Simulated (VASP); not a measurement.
Here is the system:

```xyz
2
Lattice="0.0000 3.3073 3.3073 3.3073 0.0000 3.3073 3.3073 3.3073 0.0000" Properties=species:S:1:pos:R:3 pbc="T T T"
Sr     0.0000     0.0000     0.0000
Te     3.3073     3.3073     3.3073
```

Method: PBEsol GGA, VASP's PBE PAW potentials (set 64) (plane waves; VASP). Numerical set-up: 480 eV cut-off, 6×6×6 Γ-centred mesh, Gaussian smearing of 0.050 eV, potentials Sr_sv Te.

Each relaxation starts from this cell; other phases were not tried.

Problem. The cell is relaxed at 1 GPa. What happens?

Solution. The volume per atom goes from 36.18 to 35.24 Å³ (-2.6 %), and the cell becomes a = b = c = 6.557 Å, α = β = γ = 90.00°, space group Fm-3m. The gap on the mesh goes from 1.55 to 1.48 eV.

Problem. The cell is relaxed at 15 GPa. What happens?

Solution. The volume per atom goes from 36.18 to 28.22 Å³ (-22.0 %), and the cell becomes a = b = c = 6.0890 Å, α = β = γ = 90.00°, space group Fm-3m. The gap on the mesh goes from 1.55 to 0.65 eV.

Failed runs are left out, and for metals the shear rows, which the mesh's noise covers.

The compound is SrTe in the rock salt structure.
